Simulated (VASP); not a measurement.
The input files of a VASP run:

INCAR:
```
# general
SYSTEM  = InP
PREC    = Accurate
ENCUT   = 300
LREAL   = .False.
LASPH   = .True.   # aspherical one-centre terms

# electronic loop
EDIFF   = 1E-6   # SCF stop (eV)
NELM    = 100   # most electronic steps
ALGO    = Normal   # blocked Davidson
LMAXMIX = 4

# smearing
ISMEAR  = -1
SIGMA   = 0.05

# functional
GGA     = PE   # PBE

# ions
ISIF    = 2   # forces and stress, cell fixed

# output
LWAVE   = .False.
LCHARG  = .False.
```

### POSCAR
```
InP
1
    0.0000000000     2.9519750000     2.9519750000
    2.9519750000     0.0000000000     2.9519750000
    2.9519750000     2.9519750000     0.0000000000
In P
1 1
Direct
 -0.0014460000  -0.0006570000  -0.0003960000
  0.2514460000   0.2506570000   0.2503960000
```

KPOINTS:
```
kpoints
0
Gamma
 8 8 8
0 0 0
```

POTCAR, in this order: In_d P (PBE.64 set). Program: vasp_std.

### Question
Translate this PBE calculation to the unnamed code.

### Answer
One equivalent input (not run):
Unnamed-code input:
```yaml
crystal:
  lattice:
    - [0.0000000, 2.9519750, 2.9519750]
    - [2.9519750, 0.0000000, 2.9519750]
    - [2.9519750, 2.9519750, 0.0000000]
  atoms:
    - { symbol: In, position: [-0.0014460, -0.0006570, -0.0003960] }
    - { symbol: P, position: [0.2514460, 0.2506570, 0.2503960] }
kpoints:
  mp_grid: { grid: [8, 8, 8] }
hamiltonian:
  xc: pbe
  pseudopotentials: { kind: paw }
scf:
  occupations: { method: fermi_dirac, width: 0.05 }
  max_iter: 100
output: { forces: true, stress: true, eigenvalues: true }
```
What does not carry over: each code has its own PAW files, so the cut-off isn't converted (ENCUT is set for VASP's; basis.ecutwfc is left out, and the unnamed code then takes the one that its files recommend); the unnamed code stops its SCF on the density residual and VASP on the energy change (EDIFF).

The structure comes from a computed database's InP entry; how it stands against other phases isn't given here. The cell was not relaxed at this level, atoms are displaced from their ideal sites.
